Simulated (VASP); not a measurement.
Level of theory: PBE GGA, VASP's PBE PAW potentials (set 64) (plane waves; VASP 6.6.1).

VASP input:

INCAR:
```
SYSTEM = LiH(110) slab
PREC = Normal; ENCUT = 450; LREAL = .FALSE.
LASPH = .TRUE.
EDIFF = 1E-5; NELM = 100; NELMIN = 4
ALGO = Normal
ISMEAR = 0; SIGMA = 0.05
GGA = PE
IBRION = 2; NSW = 50; ISIF = 2
EDIFFG = -0.03
LWAVE = .TRUE.; LCHARG = .FALSE.
DIPOL = 0.5 0.5 0.5
LDIPOL = .TRUE.; IDIPOL = 3
```

File POSCAR:
```
LiH(110) slab
1.0
  2.8272744949   0.0000000000   0.0000000000
  0.0000000000   3.9983694740   0.0000000000
  0.0000000000   0.0000000000  26.0089847715
Li H
8 8
Cart
  0.0000000000   0.0000000000   8.0567511947
  1.4136372475   1.9991847370   9.4703915350
  0.0000000000   0.0000000000  10.8840318753
  1.4136372475   1.9991847370  12.2976722156
  0.0000000000   0.0000000000  13.7113125559
  1.4136372475   1.9991847370  15.1249528962
  0.0000000000   0.0000000000  16.5385932365
  1.4136372475   1.9991847370  17.9522335768
  1.4136372475   0.0000000000   9.4703915350
  0.0000000000   1.9991847370   8.0567511947
  1.4136372475   0.0000000000  12.2976722156
  0.0000000000   1.9991847370  10.8840318753
  1.4136372475   0.0000000000  15.1249528962
  0.0000000000   1.9991847370  13.7113125559
  1.4136372475   0.0000000000  17.9522335768
  0.0000000000   1.9991847370  16.5385932365
```

### KPOINTS
```
Automatic mesh
0
Gamma
7 5 1
0 0 0
```

POTCAR, in this order: Li_sv H (PBE.64 set). Program: vasp_std.

Output of the run:

**OSZICAR**
```
...
DAV:  20    -0.479147909072E+02   -0.11231E-04   -0.46249E-07   533   0.364E-03    0.643E-04
DAV:  21    -0.479147959170E+02   -0.50098E-05   -0.24868E-07   511   0.236E-03
   1 F= -.47914796E+02 E0= -.47914796E+02  d E =-.479148E+02
       N       E                     dE             d eps       ncg     rms          rms(c)
DAV:   1    -0.479346222241E+02   -0.19831E-01   -0.54203E+00   602   0.150E+01    0.217E-01
DAV:   2    -0.479430396631E+02   -0.84174E-02   -0.89628E-02   736   0.176E+00    0.849E-02
DAV:   3    -0.479437141892E+02   -0.67453E-03   -0.72651E-03  1045   0.407E-01    0.448E-02
DAV:   4    -0.479437587736E+02   -0.44584E-04   -0.19305E-04   844   0.834E-02    0.200E-02
DAV:   5    -0.479437756341E+02   -0.16861E-04   -0.71354E-05   950   0.441E-02    0.492E-03
DAV:   6    -0.479437844940E+02   -0.88598E-05   -0.17110E-05   675   0.220E-02
   2 F= -.47943784E+02 E0= -.47943784E+02  d E =-.289886E-01
       N       E                     dE             d eps       ncg     rms          rms(c)
DAV:   1    -0.478691407529E+02    0.74635E-01   -0.47631E+01   600   0.447E+01    0.768E-01
DAV:   2    -0.479919903953E+02   -0.12285E+00   -0.13037E+00   789   0.577E+00    0.262E-01
DAV:   3    -0.480004212841E+02   -0.84309E-02   -0.83337E-02  1030   0.149E+00    0.213E-01
DAV:   4    -0.480000429126E+02    0.37837E-03   -0.32421E-03   877   0.344E-01    0.127E-01
DAV:   5    -0.480000003610E+02    0.42552E-04   -0.10330E-03   956   0.202E-01    0.168E-02
DAV:   6    -0.480001398623E+02   -0.13950E-03   -0.55640E-04   894   0.108E-01    0.206E-02
DAV:   7    -0.480001787741E+02   -0.38912E-04   -0.39066E-05   694   0.274E-02    0.137E-02
DAV:   8    -0.480003037576E+02   -0.12498E-03   -0.39303E-05   605   0.268E-02    0.701E-03
DAV:   9    -0.480003244830E+02   -0.20725E-04   -0.32751E-06   565   0.106E-02    0.619E-03
DAV:  10    -0.480003800764E+02   -0.55593E-04   -0.13581E-05   575   0.140E-02    0.465E-03
DAV:  11    -0.480003898145E+02   -0.97381E-05   -0.17492E-06   533   0.581E-03
   3 F= -.48000390E+02 E0= -.48000390E+02  d E =-.855939E-01
       N       E                     dE             d eps       ncg     rms          rms(c)
DAV:   1    -0.470188843120E+02    0.98150E+00   -0.17740E+02   600   0.881E+01    0.210E+00
DAV:   2    -0.478635961667E+02   -0.84471E+00   -0.90789E+00   769   0.134E+01    0.669E-01
DAV:   3    -0.479602113796E+02   -0.96615E-01   -0.94196E-01  1045   0.442E+00    0.610E-01
DAV:   4    -0.479627087435E+02   -0.24974E-02   -0.54395E-02   919   0.987E-01    0.569E-01
DAV:   5    -0.479551221989E+02    0.75865E-02   -0.86748E-03   926   0.810E-01    0.143E-01
DAV:   6    -0.479560073652E+02   -0.88517E-03   -0.60542E-03   870   0.491E-01    0.202E-01
DAV:   7    -0.479556140484E+02    0.39332E-03   -0.19011E-03   838   0.269E-01    0.780E-02
DAV:   8    -0.479556865792E+02   -0.72531E-04   -0.28265E-04   959   0.910E-02    0.293E-02
DAV:   9    -0.479560045531E+02   -0.31797E-03   -0.31425E-04   755   0.898E-02    0.645E-02
DAV:  10    -0.479560467007E+02   -0.42148E-04   -0.12535E-04   903   0.578E-02    0.610E-02
DAV:  11    -0.479560935034E+02   -0.46803E-04   -0.17425E-04   828   0.675E-02    0.135E-02
DAV:  12    -0.479561528903E+02   -0.59387E-04   -0.38573E-05   782   0.387E-02    0.226E-02
DAV:  13    -0.479561733320E+02   -0.20442E-04   -0.15835E-05   685   0.237E-02    0.525E-03
DAV:  14    -0.479561809084E+02   -0.75763E-05   -0.32190E-06   541   0.124E-02
   4 F= -.47956181E+02 E0= -.47956181E+02  d E =-.413850E-01
       N       E                     dE             d eps       ncg     rms          rms(c)
DAV:   1    -0.476846586406E+02    0.27151E+00   -0.96637E+01   600   0.643E+01    0.150E+00
DAV:   2    -0.479865689642E+02   -0.30191E+00   -0.32854E+00   769   0.844E+00    0.368E-01
DAV:   3    -0.480112711711E+02   -0.24702E-01   -0.22853E-01  1008   0.238E+00    0.290E-01
DAV:   4    -0.480115262742E+02   -0.25510E-03   -0.11302E-02   920   0.532E-01    0.226E-01
DAV:   5    -0.480100462558E+02    0.14800E-02   -0.24045E-03   895   0.325E-01    0.401E-02
DAV:   6    -0.480101821105E+02   -0.13585E-03   -0.10558E-03   928   0.158E-01    0.499E-02
DAV:   7    -0.480101819430E+02    0.16748E-06   -0.92180E-05   840   0.533E-02
   5 F= -.48010182E+02 E0= -.48010182E+02  d E =-.953860E-01
       N       E                     dE             d eps       ncg     rms          rms(c)
DAV:   1    -0.480101395568E+02    0.42554E-04   -0.83298E-02   622   0.186E+00    0.430E-02
DAV:   2    -0.480102650012E+02   -0.12544E-03   -0.12358E-03   756   0.212E-01    0.235E-02
DAV:   3    -0.480102933300E+02   -0.28329E-04   -0.75066E-05   862   0.483E-02    0.654E-03
DAV:   4    -0.480103099703E+02   -0.16640E-04   -0.75832E-06   532   0.155E-02    0.187E-03
DAV:   5    -0.480103239202E+02   -0.13950E-04   -0.30622E-06   513   0.102E-02    0.109E-03
DAV:   6    -0.480103379193E+02   -0.13999E-04   -0.18132E-06   487   0.720E-03    0.658E-04
DAV:   7    -0.480103460150E+02   -0.80957E-05   -0.13490E-06   497   0.571E-03
   6 F= -.48010346E+02 E0= -.48010346E+02  d E =-.955501E-01
       N       E                     dE             d eps       ncg     rms          rms(c)
DAV:   1    -0.480121113865E+02   -0.17735E-02   -0.18101E+00   600   0.895E+00    0.115E-01
DAV:   2    -0.480148977481E+02   -0.27864E-02   -0.30723E-02   718   0.109E+00    0.524E-02
DAV:   3    -0.480150835184E+02   -0.18577E-03   -0.19785E-03   983   0.224E-01    0.245E-02
DAV:   4    -0.480150848723E+02   -0.13539E-05   -0.49306E-05   747   0.411E-02
   7 F= -.48015085E+02 E0= -.48015085E+02  d E =-.473886E-02
       N       E                     dE             d eps       ncg     rms          rms(c)
DAV:   1    -0.480065676930E+02    0.85158E-02   -0.56465E+00   600   0.158E+01    0.207E-01
DAV:   2    -0.480157641304E+02   -0.91964E-02   -0.10145E-01   702   0.194E+00    0.923E-02
DAV:   3    -0.480164828477E+02   -0.71872E-03   -0.76715E-03  1062   0.428E-01    0.509E-02
DAV:   4    -0.480164655933E+02    0.17254E-04   -0.14581E-04   774   0.699E-02    0.210E-02
DAV:   5    -0.480164444554E+02    0.21138E-04   -0.67589E-05   822   0.416E-02    0.649E-03
DAV:   6    -0.480164525419E+02   -0.80865E-05   -0.21581E-05   669   0.228E-02
   8 F= -.48016453E+02 E0= -.48016453E+02  d E =-.610653E-02
       N       E                     dE             d eps       ncg     rms          rms(c)
DAV:   1    -0.480160171969E+02    0.42726E-03   -0.61590E-01   600   0.522E+00    0.666E-02
DAV:   2    -0.480169428695E+02   -0.92567E-03   -0.10026E-02   711   0.628E-01    0.306E-02
DAV:   3    -0.480170027660E+02   -0.59897E-04   -0.54516E-04   965   0.121E-01    0.121E-02
DAV:   4    -0.480170116521E+02   -0.88861E-05   -0.15183E-05   627   0.235E-02
   9 F= -.48017012E+02 E0= -.48017012E+02  d E =-.666564E-02
       N       E                     dE             d eps       ncg     rms          rms(c)
DAV:   1    -0.480170103499E+02   -0.75839E-05   -0.34594E-03   685   0.392E-01    0.467E-03
DAV:   2    -0.480170166201E+02   -0.62703E-05   -0.60131E-05   723   0.483E-02    0.237E-03
DAV:   3    -0.480170175620E+02   -0.94183E-06   -0.24092E-06   519   0.106E-02    0.124E-03
DAV:   4    -0.480170184646E+02   -0.90267E-06   -0.10055E-06   480   0.672E-03
  10 F= -.48017018E+02 E0= -.48017018E+02  d E =-.667245E-02
       N       E                     dE             d eps       ncg     rms          rms(c)
DAV:   1    -0.480171022936E+02   -0.84732E-04   -0.25916E-01   602   0.350E+00    0.421E-02
DAV:   2    -0.480175157683E+02   -0.41347E-03   -0.43575E-03   713   0.438E-01    0.181E-02
DAV:   3    -0.480175342532E+02   -0.18485E-04   -0.27949E-04  1022   0.933E-02    0.732E-03
DAV:   4    -0.480175338608E+02    0.39247E-06   -0.99119E-06   614   0.214E-02
  11 F= -.48017534E+02 E0= -.48017534E+02  d E =-.515396E-03
```

File OUTCAR:
```
------------------------ aborting loop because EDIFF is reached ----------------------------------------
  FORCE on cell =-STRESS in cart. coord.  units (eV):
  Direction    XX          YY          ZZ          XY          YZ          ZX
  --------------------------------------------------------------------------------------
  Total        0.9287408     -3.4355251     -1.2596575      0.0000000      0.0000000      0.0000000
  in kB        5.0609354    -18.7210158     -6.8641818      0.0000000      0.0000000      0.0000000
  external PRESSURE =      -6.8414207 kB  Pullay stress =       0.0000000 kB
  volume of cell :      294.02
      direct lattice vectors                 reciprocal lattice vectors
     2.827274495  0.000000000  0.000000000     0.353697528  0.000000000  0.000000000
     0.000000000  3.998369474  0.000000000     0.000000000  0.250101949  0.000000000
     0.000000000  0.000000000 26.008984771     0.000000000  0.000000000  0.038448252
 POSITION                                       TOTAL-FORCE (eV/Angst)
 -----------------------------------------------------------------------------------
      0.00000      0.00000      8.18269         0.000000      0.000000      0.006783
      1.41364      1.99918      9.36120         0.000000      0.000000      0.012921
      0.00000      0.00000     10.90817         0.000000      0.000000      0.004022
      1.41364      1.99918     12.28119         0.000000      0.000000     -0.024615
      0.00000      0.00000     13.72779         0.000000      0.000000      0.024615
      1.41364      1.99918     15.10082         0.000000      0.000000     -0.004022
      0.00000      0.00000     16.64778         0.000000      0.000000     -0.012921
      1.41364      1.99918     17.82629         0.000000      0.000000     -0.006783
      1.41364      0.00000      9.42000         0.000000      0.000000     -0.001889
      0.00000      1.99918      8.07061         0.000000      0.000000      0.003554
      1.41364      0.00000     12.28791         0.000000      0.000000      0.001987
      0.00000      1.99918     10.88790         0.000000      0.000000     -0.013427
      1.41364      0.00000     15.12109         0.000000      0.000000      0.013427
      0.00000      1.99918     13.72108         0.000000      0.000000     -0.001987
      1.41364      0.00000     17.93837         0.000000      0.000000     -0.003554
      0.00000      1.99918     16.58899         0.000000      0.000000      0.001889
 -----------------------------------------------------------------------------------
    total drift:                                0.000000      0.000000      0.000000
  FREE ENERGIE OF THE ION-ELECTRON SYSTEM (eV)
  ---------------------------------------------------
  free  energy   TOTEN  =       -48.0175338608 eV

  energy  without entropy=      -48.0175338608  energy(sigma->0) =      -48.01753386

 reached required accuracy - stopping structural energy minimisation
```
(Selected blocks of OUTCAR.)

**CONTCAR**
```
LiH(110) slab
   1.00000000000000
     2.8272744949000002    0.0000000000000000    0.0000000000000000
     0.0000000000000000    3.9983694740000000    0.0000000000000000
     0.0000000000000000    0.0000000000000000   26.0089847714999998
  Li              H
     8     8
Direct
     0.0000000000000000    0.0000000000000000    0.3146101389509702
     0.5000000000000000    0.5000000000000000    0.3599218730392613
     0.0000000000000000    0.0000000000000000    0.4193999544554550
     0.5000000000000000    0.5000000000000000    0.4721902829543990
     0.0000000000000000    0.0000000000000000    0.5278097170456010
     0.5000000000000000    0.5000000000000000    0.5806000455445448
     0.0000000000000000    0.0000000000000000    0.6400781269607388
     0.5000000000000000    0.5000000000000000    0.6853898610490297
     0.5000000000000000    0.0000000000000000    0.3621824929534699
     0.0000000000000000    0.5000000000000000    0.3103009916883848
     0.5000000000000000    0.0000000000000000    0.4724486499434566
     0.0000000000000000    0.5000000000000000    0.4186207135875590
     0.5000000000000000    0.0000000000000000    0.5813792864124410
     0.0000000000000000    0.5000000000000000    0.5275513500565435
     0.5000000000000000    0.0000000000000000    0.6896990083116153
     0.0000000000000000    0.5000000000000000    0.6378175070465300
```

### OUTCAR
```
 val. band max:       -2.3455778342   @ k =   0.4286   0.0000   0.0000

 cond. band min:       0.7504503007   @ k =   0.0000   0.0000   0.0000


 Fermi energy:        -1.9922349099

 k-point     1 :       0.0000    0.0000    0.0000
  band No.  band energies     occupation
      1     -47.4072      2.00000
      2     -47.4072      2.00000
      3     -46.8322      2.00000
      4     -46.8296      2.00000
      5     -46.7127      2.00000
      6     -46.6862      2.00000
      7     -46.4713      2.00000
      8     -46.4713      2.00000
      9      -7.7286      2.00000
     10      -7.2773      2.00000
     11      -6.5374      2.00000
     12      -5.4546      2.00000
     13      -4.3615      2.00000
     14      -3.5175      2.00000
     15      -2.8539      2.00000
     16      -2.5189      2.00000
     17       0.7505      0.00000
     18       1.1965      0.00000
     19       1.2280      0.00000
     20       1.3684      0.00000
     21       2.1872      0.00000
     22       2.3790      0.00000
     23       2.9552      0.00000
     24       3.9128      0.00000
     25       3.9412      0.00000

 k-point     2 :       0.1429    0.0000    0.0000
  band No.  band energies     occupation
      1     -47.4042      2.00000
      2     -47.4042      2.00000
      3     -46.8286      2.00000
      4     -46.8264      2.00000
      5     -46.7090      2.00000
      6     -46.6849      2.00000
      7     -46.4685      2.00000
      8     -46.4685      2.00000
      9      -7.4835      2.00000
     10      -7.0231      2.00000
     11      -6.2689      2.00000
     12      -5.1654      2.00000
     13      -4.0539      2.00000
     14      -3.2613      2.00000
     15      -2.7436      2.00000
     16      -2.5758      2.00000
     17       1.1269      0.00000
     18       1.4378      0.00000
     19       1.4582      0.00000
     20       1.7432      0.00000
     21       2.5081      0.00000
     22       2.7506      0.00000
     23       3.1341      0.00000
...
```

At this cut-off the stress carries a Pulay error, which pulls relaxed volumes low.

The cell is a thin slab with vacuum, built from LiH (rock salt): (110) face.
